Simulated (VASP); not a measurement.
# LuP (I4mm) in VASP: single point with PBEsol

Aim: the single point of LuP with PBEsol.

All numbers are computed with VASP 6.6.1; they aren't measurements. Logs are shortened: lines on timing, memory, paths and dates and some standing lists are left out, and cuts for length are marked.

## (1) The cell of the first run

It takes space group I4mm (No. 107, tetragonal). Conventional cell: a = 3.853 Å, b = 3.853 Å, c = 5.448 Å, α = 90.00°, β = 90.00°, γ = 90.00°. Within 3.3 Å of Lu (site symmetry 4mm) lie 6 P at 2.52 to 2.92 Å. Within 3.3 Å of P (site symmetry 4mm) lie 6 Lu at 2.52 to 2.92 Å.

## (2) Single point, PBEsol (atom 2 (P) moved 0.2 Å along x)

INCAR reads:

```
SYSTEM = LuP
PREC = Accurate ; ENCUT = 520
EDIFF = 1E-6 ; ISMEAR = 0
SIGMA = 0.05 ; LREAL = .FALSE.
LASPH = .TRUE. ; NELM = 100
ALGO = Normal ; ISIF = 2
LWAVE = .FALSE. ; LCHARG = .FALSE.
GGA = PS ; NBANDS = 22
```

KPOINTS reads:

```
regular mesh
0
G
  10 10 10
  0 0 0
```

POSCAR reads:

```
LuP
1.0
    0.0000000000      2.7242471407      2.7242471407
    2.7242471407      0.0000000000      2.7242471407
    2.7242471407      2.7242471407      0.0000000000
Lu P
1 1
Direct
    0.5000000000      0.5000000000      0.5000000000
   -0.0367073892      0.0367073892      0.0367073892
```

Potentials or basis: VASP PAW PBE potentials, release 64 (Lu, P).

Run with:

```console
> cat potpaw_PBE.64/Lu/POTCAR potpaw_PBE.64/P/POTCAR > POTCAR
> mpirun -np 1 vasp_std > vasp.out
```

OUTCAR:

```text
SYSTEM = LuP
   PREC = Accurate
   ENCUT = 520
   EDIFF = 1E-6
   ISMEAR = 0
   LREAL = .FALSE.
   LASPH = .TRUE.
   NELM = 100
   ISIF = 2
   GGA = PS

 ion  position               nearest neighbor table
   1  0.500  0.500  0.500-   2 2.52   2 2.73   2 2.73   2 2.73   2 2.73   2 2.92
   2  0.963  0.037  0.037-   1 2.52   1 2.73   1 2.73   1 2.73   1 2.73   1 2.92

  LATTYP: Found a face centered cubic cell.
 ALAT       =     5.4484942814

  Lattice vectors:

 A1 = (   0.0000000000,   2.7242471407,   2.7242471407)
 A2 = (   2.7242471407,   0.0000000000,   2.7242471407)
 A3 = (   2.7242471407,   2.7242471407,   0.0000000000)

Analysis of symmetry for initial positions (statically):
=====================================================================
 Subroutine PRICEL returns:
 Original cell was already a primitive cell.

 Routine SETGRP: Setting up the symmetry group for a
 face centered cubic supercell.

 Subroutine GETGRP returns: Found  8 space group operations
 (whereof  8 operations were pure point group operations)
 out of a pool of 48 trial point group operations.

The static configuration has the point symmetry C_4v.

Analysis of symmetry for dynamics (positions and initial velocities):
=====================================================================
 Subroutine PRICEL returns:
 Original cell was already a primitive cell.

 Routine SETGRP: Setting up the symmetry group for a
 face centered cubic supercell.

 Subroutine GETGRP returns: Found  8 space group operations
 (whereof  8 operations were pure point group operations)
 out of a pool of 48 trial point group operations.

The dynamic configuration has the point symmetry C_4v.

 Subroutine INISYM returns: Found  8 space group operations
 (whereof  8 operations are pure point group operations),
 and found     1 'primitive' translations

----------------------------------------------------------------------------------------

                                     Primitive cell

  volume of cell :      40.4361

  direct lattice vectors                    reciprocal lattice vectors
     0.000000000  2.724247141  2.724247141    -0.183536946  0.183536946  0.183536946
     2.724247141  0.000000000  2.724247141     0.183536946 -0.183536946  0.183536946
     2.724247141  2.724247141  0.000000000     0.183536946  0.183536946 -0.183536946

  length of vectors
     3.852667254  3.852667254  3.852667254     0.317895315  0.317895315  0.317895315

  position of ions in fractional coordinates (direct lattice)
     0.500000000  0.500000000  0.500000000
     0.963292611  0.036707389  0.036707389

  ion indices of the primitive-cell ions
   primitive index   ion index
                 1           1
                 2           2

----------------------------------------------------------------------------------------

 KPOINTS: regular mesh

Automatic generation of k-mesh.
 Grid dimensions read from file:
 generate k-points for:   10   10   10

 Generating k-lattice:

  Cartesian coordinates                     Fractional coordinates (reciprocal lattice)
    -0.018353695  0.018353695  0.018353695     0.100000000  0.000000000  0.000000000
     0.018353695 -0.018353695  0.018353695     0.000000000  0.100000000  0.000000000
     0.018353695  0.018353695 -0.018353695     0.000000000  0.000000000  0.100000000

  Length of vectors
     0.031789532  0.031789532  0.031789532

  Shift w.r.t. Gamma in fractional coordinates (k-lattice)
     0.000000000  0.000000000  0.000000000

 Subroutine IBZKPT returns following result:
 ===========================================

 Found    102 irreducible k-points:

 Following reciprocal coordinates:
            Coordinates               Weight
  0.000000  0.000000  0.000000      1.000000
  0.100000  0.000000  0.000000      8.000000
  0.200000  0.000000  0.000000      8.000000
  0.300000  0.000000  0.000000      8.000000
  0.400000  0.000000  0.000000      8.000000
  0.500000  0.000000  0.000000      4.000000
[... 16 lines left out ...]
 -0.100000  0.100000  0.000000      8.000000
  0.000000 -0.100000  0.100000      4.000000
 [... further k-points ...]
   k-points           NKPTS =    102   k-points in BZ     NKDIM =    102   number of bands    NBANDS=     22
   number of dos      NEDOS =    301   number of ions     NIONS =      2
   total plane-waves  NPLWV =  27000
   dimension x,y,z NGX =    30 NGY =   30 NGZ =   30
   dimension x,y,z NGXF=    60 NGYF=   60 NGZF=   60
   ions per type =               1   1
   NGX,Y,Z   is equivalent  to a cutoff of  12.95, 12.95, 12.95 a.u.
   NGXF,Y,Z  is equivalent  to a cutoff of  25.89, 25.89, 25.89 a.u.
 SYSTEM =  LuP
   PREC   = accura    normal or accurate (medium, high low for compatibility)
   ISTART =      0    job   : 0-new  1-cont  2-samecut
   ICHARG =      2    charge: 1-file 2-atom 10-const
   ISPIN  =      1    spin polarized calculation?
   LNONCOLLINEAR =      F non collinear calculations
   LSORBIT =      F    spin-orbit coupling
   LASPH  =      T    aspherical Exc in radial PAW
   ENCUT  =  520.0 eV  38.22 Ry    6.18 a.u.   7.16  7.16  7.16*2*pi/ulx,y,z
   NELM   =    100;   NELMIN=  2; NELMDL= -5     # of ELM steps
   EDIFF  = 0.1E-05   stopping-criterion for ELM
   LREAL  =      F    real-space projection
   EDIFFG = 0.1E-04   stopping-criterion for IOM
   NSW    =      0    number of steps for IOM
   IBRION =     -1    ionic relax: 0-MD 1-quasi-New 2-CG
   NFREE  =      0    steps in history (QN), initial steepest desc. (CG)
   ISIF   =      2    stress and relaxation
   ISYM   =      2    0-nonsym 1-usesym 2-fastsym
   POTIM  = 0.5000    time-step for ionic-motion
   TEBEG  =    0.0;   TEEND  =   0.0 temperature during run
   PSTRESS=    0.0 pullay stress
   NELECT =      30.0000    total number of electrons
   NUPDOWN=      -1.0000    fix difference up-down
   EMIN   =  10.00;   EMAX   =-10.00  energy-range for DOS
   EFERMI =   0.00;   METHOD = LEGACY
   ISMEAR =     0;   SIGMA  =   0.05  broadening in eV -4-tet -1-fermi 0-gaus
   EFERMI_NEDOS =   21; number of points for ismear=-14 and -15
   IALGO  =     38    algorithm
   IMIX   =      4    mixing-type and parameters
     AMIX     =   0.40;   BMIX     =  1.00
     AMIX_MAG =   1.60;   BMIX_MAG =  1.00
  volume/ion in A,a.u.               =      20.22       136.44
  Fermi-wavevector in a.u.,A,eV,Ry     =   1.482036  2.800642 29.884253  2.196431
  Thomas-Fermi vector in A             =   2.595872
   LORBIT       =      0    0 simple, 1 ext, 2 COOP (PROOUT), +10 PAW based schemes
   GGA     = PS    functional components
   LHFCALC =     F    Hartree Fock is set to
   AEXX    =    0.0000 exact exchange contribution
   IVDW    =     0    specifies the selected vdW correction
   LEPSILON=     F    determine dielectric tensor
   LRPA    =     F    only Hartree local field effects (RPA)
 non-spin polarized calculation
 Gauss-broadening in eV      SIGMA  =   0.05
  energy-cutoff  :      520.00
  volume of cell :       40.44
 maximum number of plane-waves:      1106
 NGX is ok and might be reduce to    30
   NGX = 15   NGY = 15   NGZ = 15

 number of electron      30.0000008 magnetization

 Free energy of the ion-electron system (eV)
  ---------------------------------------------------
  ext. energy  EPLUGINS =         0.00000000
  ---------------------------------------------------
  free energy    TOTEN  =       -13.77373627 eV

  energy without entropy =      -13.77323025  energy(sigma->0) =      -13.77348326

 E-fermi :   4.3559     XC(G=0): -11.2874

 val. band max:        4.3283502066   @ k =   0.1000   0.0000   0.0000
 cond. band min:       4.3631719723   @ k =   0.5000   0.5000   0.0000
 fundamental gap:      0.0348217656
 Fermi energy:         4.3559201308

 k-point     1 :       0.0000    0.0000    0.0000
  band No.  band energies     occupation
      1     -51.2355      2.00000
      2     -21.8864      2.00000
      3     -21.8672      2.00000
      4     -21.8672      2.00000
      5      -6.9567      2.00000
      6      -0.1212      2.00000
[... 14 lines left out ...]
     21       8.9209      0.00000
     22      12.9267      0.00000

 k-point     2 :       0.1000    0.0000    0.0000
  band No.  band energies     occupation
      1     -51.2348      2.00000
      2     -21.9005      2.00000
      3     -21.8773      2.00000
      4     -21.8695      2.00000
      5      -6.8057      2.00000
      6      -0.1266      2.00000
[... 14 lines left out ...]
     21       9.6347      0.00000
     22      13.4111      0.00000

 k-point     3 :       0.2000    0.0000    0.0000
  band No.  band energies     occupation
      1     -51.2330      2.00000
      2     -21.9541      2.00000
      3     -21.8866      2.00000
      4     -21.8757      2.00000
      5      -6.3779      2.00000
      6      -0.1509      2.00000
[... 14 lines left out ...]
     21      11.0410      0.00000
     22      14.3723      0.00000

 k-point     4 :       0.3000    0.0000    0.0000
  band No.  band energies     occupation
      1     -51.2309      2.00000
      2     -22.0223      2.00000
      3     -21.8946      2.00000
      4     -21.8832      2.00000
      5      -5.7544      2.00000
      6      -0.2183      2.00000
[... 14 lines left out ...]
     21      11.5359      0.00000
     22      14.3675      0.00000

 k-point     5 :       0.4000    0.0000    0.0000
  band No.  band energies     occupation
      1     -51.2291      2.00000
      2     -22.0768      2.00000
      3     -21.9008      2.00000
      4     -21.8893      2.00000
      5      -5.1082      2.00000
      6      -0.5482      2.00000
[... 417 lines left out ...]
 k-point    22 :       0.0000   -0.2000    0.1000
  band No.  band energies     occupation
      1     -51.2319      2.00000
      2     -21.9746      2.00000
      3     -21.9111      2.00000
      4     -21.8752      2.00000
      5      -6.0908      2.00000
      6      -0.1655      2.00000
[... 14 lines left out ...]
     21      11.7486      0.00000
     22      14.4345      0.00000

 k-point    23 :      -0.1000    0.1000    0.0000
  band No.  band energies     occupation
      1     -51.2338      2.00000
      2     -21.9289      2.00000
      3     -21.8819      2.00000
      4     -21.8772      2.00000
      5      -6.5662      2.00000
      6      -0.1360      2.00000
[... 14 lines left out ...]
     21      10.6756      0.00000
     22      14.1126      0.00000

 k-point    24 :       0.0000   -0.1000    0.1000
  band No.  band energies     occupation
      1     -51.2338      2.00000
      2     -21.9177      2.00000
      3     -21.9001      2.00000
      4     -21.8698      2.00000
      5      -6.5688      2.00000
      6      -0.1353      2.00000
[... 14 lines left out ...]
     21      10.6614      0.00000
     22      14.0896      0.00000

 [... further k-points ...]

------------------------ aborting loop because EDIFF is reached ----------------------------------------

  FORCE on cell =-STRESS in cart. coord.  units (eV):
  Direction    XX          YY          ZZ          XY          YZ          ZX
  --------------------------------------------------------------------------------------
  -------------------------------------------------------------------------------------
  Total        1.5391272      0.0044806      0.0044806      0.0000000      0.0000000      0.0000000
  in kB       60.9839543      0.1775332      0.1775332      0.0000000      0.0000000      0.0000000
  external PRESSURE =      20.4463402 kB  Pullay stress =       0.0000000 kB

 VOLUME and BASIS-vectors are now :
 -----------------------------------------------------------------------------
  energy-cutoff  :      520.00
  volume of cell :       40.44
      direct lattice vectors                 reciprocal lattice vectors
     0.000000000  2.724247141  2.724247141    -0.183536946  0.183536946  0.183536946
     2.724247141  0.000000000  2.724247141     0.183536946 -0.183536946  0.183536946
     2.724247141  2.724247141  0.000000000     0.183536946  0.183536946 -0.183536946

 POSITION                                       TOTAL-FORCE (eV/Angst)
 -----------------------------------------------------------------------------------
      2.72425      2.72425      2.72425         1.425062      0.000000      0.000000
      0.20000      2.72425      2.72425        -1.425062      0.000000      0.000000
 -----------------------------------------------------------------------------------
    total drift:                                0.001264      0.000000      0.000000

  FREE ENERGIE OF THE ION-ELECTRON SYSTEM (eV)
  ---------------------------------------------------
  free  energy   TOTEN  =       -13.7737362665 eV

  energy  without entropy=      -13.7732302473  energy(sigma->0) =      -13.77348326
```

Run time: 2.1 min. Hardware: 1 thread of Intel Xeon Platinum 8259CL at 2.50GHz (Skylake/Cascade Lake), shared host; peak memory 0.24 GiB.

What came out:

| Item | Value |
| --- | --- |
| Free energy | -13.7737 eV |
| Pressure | 2.0 GPa |
| Largest force | 1.425 eV/Å |
| Band gap on the k mesh | zero (bands 15 and 16 overlap by 1.00 eV) |

Forces in eV/Å, atoms in the order of the input:
```
Lu   1.425  0.000  0.000
P   -1.425  0.000  0.000
```

Levels at points of the mesh, in eV from the Fermi level:
| k point | band 11 | band 12 | band 13 | band 14 | band 15 | band 16 | band 17 | band 18 | band 19 | band 20 |
| --- | --- | --- | --- | --- | --- | --- | --- | --- | --- | --- |
| (0.00, 0.00, 0.00) | -4.35 | -4.35 | 0.17 | 0.17 | 0.22 | 1.50 | 1.95 | 1.95 | 2.39 | 2.93 |
| (0.50, 0.00, 0.00) | -4.37 | -4.35 | -4.34 | -2.26 | -2.23 | 3.85 | 4.66 | 4.73 | 4.89 | 7.19 |
| (0.50, 0.50, 0.00) | -4.37 | -4.36 | -3.25 | -1.56 | -0.81 | 0.01 | 3.38 | 3.81 | 5.80 | 5.82 |
| (0.00, 0.50, 0.50) | -4.37 | -4.36 | -3.20 | -0.81 | -0.78 | -0.78 | 3.31 | 3.78 | 5.77 | 5.77 |

Caveat: the cell differs from its parent crystal (atom 2 (P) moved 0.2 Å along x); the stress differs along the axes, from 0 to 6 GPa; the PAW data sets were made with another functional, which shifts forces and pressure a little; spin-orbit coupling is left out, which moves the levels of the heavy elements.

The gap in the log of VASP goes by the Fermi energy; the results here count the filled bands.